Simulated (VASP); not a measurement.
# CdBr2 (R-3m) in VASP: single point with PBE

Aim: the single point of CdBr2 with PBE.

Program: VASP 6.6.1. These are calculated values, not measurements. Logs are shortened: lines on timing, memory, paths and dates and some standing lists are left out, and cuts for length are marked.

**1. Starting point**

It takes space group R-3m (No. 166, trigonal). Conventional cell: a = 3.982 Å, b = 3.982 Å, c = 18.851 Å, α = 90.00°, β = 90.00°, γ = 120.00°. Cd (site symmetry -3m) has 6 Br at 2.78 Å as nearest neighbours. Br (site symmetry 3m) has 3 Cd at 2.78 Å as nearest neighbours.

The cell was built by a generator and needn't be a form met in nature.

**2. Single point, PBE**

INCAR reads:

```
ALGO = Normal
EDIFF = 1E-7
ENCUT = 520
GGA = PE
ISIF = 2
ISMEAR = 0
LASPH = T
LCHARG = T
LELF = T
LREAL = F
LVHAR = T
LWAVE = F
NBANDS = 20
NELM = 100
PREC = Accurate
SIGMA = 0.01
```

KPOINTS reads:

```
k-points
0
Gamma
  6 6 6
```

POSCAR reads:

```
CdBr2
1.0
    1.9907620491      1.1493670050      6.2836890995
   -1.9907620491      1.1493670050      6.2836890995
    0.0000000000     -2.2987340099      6.2836890995
Cd Br
1 2
Direct
    0.0000000000      0.0000000000      0.0000000000
    0.2502722500      0.2502722500      0.2502722500
    0.7497277500      0.7497277500      0.7497277500
```

Potentials or basis: VASP PAW PBE potentials, release 64 (Cd, Br).

Command:

```console
> cat potpaw_PBE.64/Cd/POTCAR potpaw_PBE.64/Br/POTCAR > POTCAR
> mpirun -np 1 vasp_std > vasp.out
```

OUTCAR:

```text
EDIFF = 1E-7
   ENCUT = 520
   GGA = PE
   ISIF = 2
   ISMEAR = 0
   LASPH = T
   LREAL = F
   NELM = 100
   PREC = Accurate

 ion  position               nearest neighbor table
   1  0.000  0.000  0.000-   3 2.78   3 2.78   2 2.78   2 2.78   3 2.78   2 2.78
   2  0.250  0.250  0.250-   1 2.78   1 2.78   1 2.78
   3  0.750  0.750  0.750-   1 2.78   1 2.78   1 2.78

  LATTYP: Found a trigonal (rhomboedric) cell.
 ALAT       =     6.6909585821
 COS(alpha) =     0.8229515950

  Lattice vectors:

 A1 = (   1.9907620491,   1.1493670050,   6.2836890995)
 A2 = (  -1.9907620491,   1.1493670050,   6.2836890995)
 A3 = (   0.0000000000,  -2.2987340099,   6.2836890995)

Analysis of symmetry for initial positions (statically):
=====================================================================
 Subroutine PRICEL returns:
 Original cell was already a primitive cell.

 Routine SETGRP: Setting up the symmetry group for a
 trigonal (rhombohedral) supercell.

 Subroutine GETGRP returns: Found 12 space group operations
 (whereof 12 operations were pure point group operations)
 out of a pool of 12 trial point group operations.

The static configuration has the point symmetry D_3d.

Analysis of symmetry for dynamics (positions and initial velocities):
=====================================================================
 Subroutine PRICEL returns:
 Original cell was already a primitive cell.

 Routine SETGRP: Setting up the symmetry group for a
 trigonal (rhombohedral) supercell.

 Subroutine GETGRP returns: Found 12 space group operations
 (whereof 12 operations were pure point group operations)
 out of a pool of 12 trial point group operations.

The dynamic configuration has the point symmetry D_3d.

 Subroutine INISYM returns: Found 12 space group operations
 (whereof 12 operations are pure point group operations),
 and found     1 'primitive' translations

----------------------------------------------------------------------------------------

                                     Primitive cell

  volume of cell :      86.2669

[... 83 lines left out ...]
   ICHARG =      2    charge: 1-file 2-atom 10-const
   ISPIN  =      1    spin polarized calculation?
   LNONCOLLINEAR =      F non collinear calculations
   LSORBIT =      F    spin-orbit coupling
   LASPH  =      T    aspherical Exc in radial PAW
   ENCUT  =  520.0 eV  38.22 Ry    6.18 a.u.  12.44 12.44 12.44*2*pi/ulx,y,z
   NELM   =    100;   NELMIN=  2; NELMDL= -5     # of ELM steps
   EDIFF  = 0.1E-06   stopping-criterion for ELM
   LREAL  =      F    real-space projection
   EDIFFG = 0.1E-05   stopping-criterion for IOM
   NSW    =      0    number of steps for IOM
   IBRION =     -1    ionic relax: 0-MD 1-quasi-New 2-CG
   NFREE  =      0    steps in history (QN), initial steepest desc. (CG)
   ISIF   =      2    stress and relaxation
   ISYM   =      2    0-nonsym 1-usesym 2-fastsym
   POTIM  = 0.5000    time-step for ionic-motion
   TEBEG  =    0.0;   TEEND  =   0.0 temperature during run
   PSTRESS=    0.0 pullay stress
   NELECT =      26.0000    total number of electrons
   NUPDOWN=      -1.0000    fix difference up-down
   EMIN   =  10.00;   EMAX   =-10.00  energy-range for DOS
   EFERMI =   0.00;   METHOD = LEGACY
   ISMEAR =     0;   SIGMA  =   0.01  broadening in eV -4-tet -1-fermi 0-gaus
   EFERMI_NEDOS =   21; number of points for ismear=-14 and -15
   IALGO  =     38    algorithm
   IMIX   =      4    mixing-type and parameters
     AMIX     =   0.40;   BMIX     =  1.00
     AMIX_MAG =   1.60;   BMIX_MAG =  1.00
  volume/ion in A,a.u.               =      28.76       194.05
  Fermi-wavevector in a.u.,A,eV,Ry     =   1.097618  2.074198 16.391831  1.204766
  Thomas-Fermi vector in A             =   2.233981
   LORBIT       =      0    0 simple, 1 ext, 2 COOP (PROOUT), +10 PAW based schemes
   GGA     = PE    functional components
   LHFCALC =     F    Hartree Fock is set to
   AEXX    =    0.0000 exact exchange contribution
   IVDW    =     0    specifies the selected vdW correction
   LEPSILON=     F    determine dielectric tensor
   LRPA    =     F    only Hartree local field effects (RPA)
 non-spin polarized calculation
 Gauss-broadening in eV      SIGMA  =   0.01
  energy-cutoff  :      520.00
  volume of cell :       86.27
 maximum number of plane-waves:      2357
 NGX is ok and might be reduce to    50
   NGX = 25   NGY = 25   NGZ = 25

 number of electron      25.9999999 magnetization

 Free energy of the ion-electron system (eV)
  ---------------------------------------------------
  ext. energy  EPLUGINS =         0.00000000
  ---------------------------------------------------
  free energy    TOTEN  =        -6.60307949 eV

  energy without entropy =       -6.60307949  energy(sigma->0) =       -6.60307949

 E-fermi :  -0.0335     XC(G=0):  -8.7312

 val. band max:       -0.1228229585   @ k =  -0.1667   0.1667   0.0000
 cond. band min:       2.6794171094   @ k =   0.0000   0.0000   0.0000
 fundamental gap:      2.8022400679
 Fermi energy:        -0.0334535191

 k-point     1 :       0.0000    0.0000    0.0000
  band No.  band energies     occupation
      1     -13.9852      2.00000
      2     -13.3713      2.00000
      3      -7.1380      2.00000
      4      -7.1380      2.00000
      5      -7.0067      2.00000
      6      -6.8344      2.00000
[... 541 lines left out ...]
     19      10.0592      0.00000
     20      11.3094      0.00000

 [... further k-points ...]

------------------------ aborting loop because EDIFF is reached ----------------------------------------

  FORCE on cell =-STRESS in cart. coord.  units (eV):
  Direction    XX          YY          ZZ          XY          YZ          ZX
  --------------------------------------------------------------------------------------
  -------------------------------------------------------------------------------------
  Total        1.3577064      1.3577064      1.2733922      0.0000000      0.0000000      0.0000000
  in kB       25.2157822     25.2157822     23.6498697      0.0000000      0.0000000      0.0000000
  external PRESSURE =      24.6938114 kB  Pullay stress =       0.0000000 kB

 VOLUME and BASIS-vectors are now :
 -----------------------------------------------------------------------------
  energy-cutoff  :      520.00
  volume of cell :       86.27
      direct lattice vectors                 reciprocal lattice vectors
     1.990762049  1.149367005  6.283689100     0.251160102  0.145007353  0.053047394
    -1.990762049  1.149367005  6.283689100    -0.251160102  0.145007353  0.053047394
     0.000000000 -2.298734010  6.283689100     0.000000000 -0.290014705  0.053047394

 POSITION                                       TOTAL-FORCE (eV/Angst)
 -----------------------------------------------------------------------------------
      0.00000      0.00000      0.00000         0.000000     -0.000000     -0.000000
      0.00000      0.00000      4.71790        -0.000000     -0.000000     -0.130622
      0.00000      0.00000     14.13317        -0.000000      0.000000      0.130622
 -----------------------------------------------------------------------------------
    total drift:                               -0.000000     -0.000000      0.000000

  FREE ENERGIE OF THE ION-ELECTRON SYSTEM (eV)
  ---------------------------------------------------
  free  energy   TOTEN  =        -6.6030794906 eV

  energy  without entropy=       -6.6030794906  energy(sigma->0) =       -6.60307949
```

Run time: 75 s. Hardware: 1 thread of Intel Xeon 6975P-C (Granite Rapids), shared host; peak memory 0.36 GiB.

What came out:

```
Free energy            : -6.6031 eV
Pressure               : 2.5 GPa
Largest force          : 0.131 eV/Å
Band gap on the k mesh : 2.80 eV, indirect (least direct gap 2.98 eV)
```

Forces on the atoms (eV/Å):
```
Cd   0.000  0.000  0.000
Br   0.000  0.000 -0.131
Br   0.000  0.000  0.131
```

Stress tensor (GPa, compression positive):
```
2.52 0.00 0.00
0.00 2.52 0.00
0.00 0.00 2.36
```

A k mesh can miss the band edges. PBE gaps usually lie below the measured ones, often by a third to a half.
